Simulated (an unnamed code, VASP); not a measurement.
# Si113Ge28 (amorphous Si0.8Ge0.2) in two plane-wave programs, part 2 of 2

Wanted: the spread between two codes on one cell, functional and k mesh. Of the first pair: The structure shown is the start of the unnamed-code relaxation below; VASP solves that cell, so the two are compared at the walk's first step.

VASP 6.6.1 and the unnamed code.

So far. Step 3 (VASP: single point, LDA, start cell, pair 1): The run ends at a pressure of -2.50 GPa, with forces up to 0.25 eV/Å.

## (4) Differences

Known differences besides the potentials themselves: the two LDA forms differ slightly; the cutoff is 420 eV in the unnamed code and 410 eV in VASP (PREC = Accurate, projectors in real space); VASP's log shows a relativistic correction to its local exchange, the unnamed code's none. Total energies have different zeros and are not compared.

Forces on 10 of the 141 atoms, those with the largest forces and the largest differences (eV/Å; atoms numbered as in POSCAR):

```
 atom         unnamed x, y, z            VASP x, y, z
 Si18    0.132, -0.015, 0.043    0.133, -0.017, 0.043
 Si26  -0.098, -0.079, -0.063  -0.097, -0.079, -0.063
 Si46   0.087, -0.041, -0.002   0.091, -0.035, -0.006
 Si48   -0.023, -0.216, 0.111   -0.020, -0.221, 0.111
 Si55   -0.098, -0.005, 0.002   -0.104, -0.007, 0.007
 Si61   -0.122, -0.020, 0.047   -0.121, -0.018, 0.046
Si110     0.076, 0.114, 0.026     0.079, 0.115, 0.026
Ge123  -0.026, -0.102, -0.094  -0.027, -0.100, -0.093
Ge124    0.014, -0.073, 0.007    0.006, -0.073, 0.003
Ge125  -0.128, -0.043, -0.053  -0.123, -0.040, -0.052
```

The forces differ by 2.2 meV/Å r.m.s., which is 4.6 % of the r.m.s. force of 0.048 eV/Å (both taken over all components).

## (5) the unnamed code: relaxation, LDA

This run makes the geometry at which the two programs are then compared.

The structure compared here is the end of the unnamed-code relaxation.

This is the run of step 2 again, met here at its other cell.

## (6) VASP: single point, LDA, relaxed atoms in a fixed cell, pair 2

The same cell, functional (in two slightly different forms), mesh and smearing now go to VASP, with its own data sets.

The input, INCAR:

```
SYSTEM = Si113Ge28
PREC = Accurate
ENCUT = 500
EDIFF = 1E-06
NELM = 120
ISMEAR = -1
SIGMA = 0.025
LREAL = Auto
ALGO = Normal
GGA = PW92
NBANDS = 520
LORBIT = 11
LWAVE = .FALSE.
LCHARG = .FALSE.
ISIF = 2
LASPH = .TRUE.
GGA_COMPAT = .FALSE.
EFERMI = MIDGAP
```

The input, POSCAR:

```
Si113Ge28
1.0
   14.2560400000     -0.1098000000      0.0290600000
   -0.1098000000     14.0356900000     -0.0164600000
    0.0290600000     -0.0164600000     14.5363300000
Si Ge
113 28
Direct
    0.0772600000      0.1320100000      0.3965700000
    0.1112200000      0.6480800000      0.4181400000
    0.5730800000      0.5955300000      0.5949500000
    0.0548600000      0.2856300000      0.3331100000
    0.7538300000      0.9308200000      0.2101100000
    0.4410200000      0.8435700000      0.9864600000
    0.9032200000      0.3328000000      0.2889500000
    0.0923800000      0.0952800000      0.7035100000
    0.3040000000      0.0816300000      0.9596900000
    0.1676200000      0.3276100000      0.2256900000
    0.3459800000      0.0934500000      0.8031700000
    0.4298200000      0.6283700000      0.3835700000
    0.8356300000      0.3593500000      0.5499300000
    0.3178700000      0.3748900000      0.9734200000
    0.1404400000      0.0518200000      0.9632200000
    0.1696000000      0.9240900000      0.1848200000
    0.6021400000      0.7813900000      0.6075100000
    0.7198000000      0.0559000000      0.3119100000
    0.2272700000      0.7582900000      0.5610700000
    0.6583200000      0.1954100000      0.2403400000
    0.1167900000      0.8211500000      0.4346200000
    0.1746000000      0.8082200000      0.0693000000
    0.8894900000      0.1046200000      0.8748400000
    0.9596500000      0.7167100000      0.6189300000
    0.4606000000      0.2089700000      0.2864800000
    0.4466100000      0.2833200000      0.6420500000
    0.5272300000      0.4940500000      0.3484500000
    0.9623900000      0.9857600000      0.6459000000
    0.2652300000      0.5777200000      0.2188500000
    0.6107400000      0.9367100000      0.5401200000
[... 105 atom lines left out ...]
    0.2648300000      0.5055600000      0.7235100000
    0.2362200000      0.6783800000      0.8842100000
    0.7062600000      0.9909400000      0.7735800000
    0.6880200000      0.2890900000      0.5952100000
    0.0771600000      0.6669800000      0.0637800000
    0.6865400000      0.3478100000      0.0039800000
```

The input, KPOINTS:

```
Automatic mesh
0
Gamma
1 1 1
0 0 0
```

PAW data sets: Si and Ge_d (LDA family, release 64).

Started as:

```bash
$ export OMP_NUM_THREADS=3
$ mpirun -np 1 vasp_gam
```

Numbers of over 12 decimals in the logs are rounded to 6 here.

What it wrote:

```text
[banner, memory and clock lines left out]
running    1 mpi-ranks, on    1 nodes
[...]
Offloading initialized ...    1 GPUs detected
[...]
[... a notice as in an earlier step ...]

 LDA part: xc-table for (Slater(with rela. corr.)+PW92), standard interpolation
 POSCAR, INCAR and KPOINTS ok, starting setup
[...]
entering main loop
       N       E                     dE             d eps       ncg     rms          rms(c)
DAV:   1     0.155239120720E+05    0.15524E+05   -0.29164E+05  1184   0.275E+03
DAV:   2     0.265727472110E+04   -0.12867E+05   -0.12467E+05  1040   0.756E+02
DAV:   3    -0.338111078799E+03   -0.29954E+04   -0.28068E+04  1216   0.242E+02
DAV:   4    -0.779866384993E+03   -0.44176E+03   -0.42032E+03  1328   0.926E+01
[...]
DAV:  15    -0.787300172767E+03   -0.66781E-05   -0.23730E-04  1488   0.287E-02    0.254E-02
DAV:  16    -0.787300173675E+03   -0.90830E-06   -0.32168E-05  1200   0.155E-02    0.115E-02
DAV:  17    -0.787300173527E+03    0.14777E-06   -0.36827E-06   824   0.130E-02
   1 F= -.78730017E+03 E0= -.78729793E+03  d E =-.449273E-02
```

From OUTCAR (step 6):

```text
  FREE ENERGIE OF THE ION-ELECTRON SYSTEM (eV)
  ---------------------------------------------------
  free  energy   TOTEN  =      -787.3001735273 eV

  energy  without entropy=     -787.2956808010  energy(sigma->0) =     -787.29792716
```

The run ends at a pressure of -2.04 GPa, with forces up to 0.036 eV/Å.

## (7) Comparison

What differs besides the data sets and the points named for the pairs above, as far as they apply: the cutoff is 420 eV in the unnamed code and 500 eV in VASP (PREC = Accurate, projectors in real space). Total energies have different zeros and are not compared.

Both answers:

```
              quantity  unnamed  VASP  difference
        pressure (GPa)   -2.02  -2.04       +0.02
gap on the k mesh (eV)   0.250  0.250       0.000
```

The largest component of a force difference here is 9 meV/Å. A gap on the mesh is an upper bound, since the band edges may lie between its points.

## (8) Results

```json
{
  "r.m.s. force difference (single point, LDA, start cell, pair 1)": "2.2 meV/Å",
  "difference in gap on the k mesh (single point, LDA, relaxed atoms in a fixed cell, pair 2)": "1.5e-4 eV"
}
```

The r.m.s. force difference is 2.2 meV/Å (single point, LDA, start cell, pair 1), within the 12 meV/Å picked in this series as the mark of a large difference. How closely two codes agree says nothing of how well the functional describes the real material.

[Lines on the potential files, build, host, timing and source positions are cut from VASP's logs without a mark.]

[Logs are printed without paths, hosts, clocks, repeated set-up lines and the standing remarks that a program may print on its own settings, such as how far it seeks lower states.]

[Hosts, paths, dates, database ids (printed as entryN), source tags and the programs' standing remarks are cut or masked in the printed files.]

[VASP runs that did not converge can be left out without a line of their own.]
